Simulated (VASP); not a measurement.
Given:

```
CELL_PARAMETERS angstrom
      2.66453     0.00000     0.00000
      0.00000     2.66453     0.00000
      0.00000     0.00000     3.70646
ATOMIC_POSITIONS crystal
  Fe 0.00000 0.00000 0.00000
  Pd 0.50000 0.50000 0.50000
```
Starting moments (μB, in the order of the record's atoms Fe Pd): 2.9 0.3.

All values below come from PBEsol GGA, VASP's PBE PAW potentials (set 64) (plane waves; VASP). Run with 530 eV cut-off, 12×12×9 Γ-centred mesh, first-order Methfessel-Paxton smearing of 0.10 eV, potentials Fe Pd.

Finite-difference elastic constants of metals are sensitive to mesh and smearing; shear constants can be off by tens of GPa.

**Question.** Give the elastic stiffness tensor with the ions relaxed (GPa, in the frame of the cell).

**Answer.** 
```csv
,xx,yy,zz,yz,xz,xy
xx,345,81.7,153,0.0,0.0,0.0
yy,81.7,345,153,0.0,0.0,0.0
zz,153,153,294,0.0,0.0,0.0
yz,0.0,0.0,0.0,116,0.0,0.0
xz,0.0,0.0,0.0,0.0,116,0.0
xy,0.0,0.0,0.0,0.0,0.0,47.0
```

**Question.** Predict the Hill bulk modulus, Hill shear modulus, Young's modulus, Poisson's ratio.

**Answer.** 
```json
{
 "hill_bulk_modulus": "195 GPa",
 "hill_shear_modulus": "88.6 GPa",
 "Young's modulus": "231 GPa",
 "Poisson's ratio": "0.303"
}
```

The compound is FePd in the L1_0 structure. It was relaxed first.
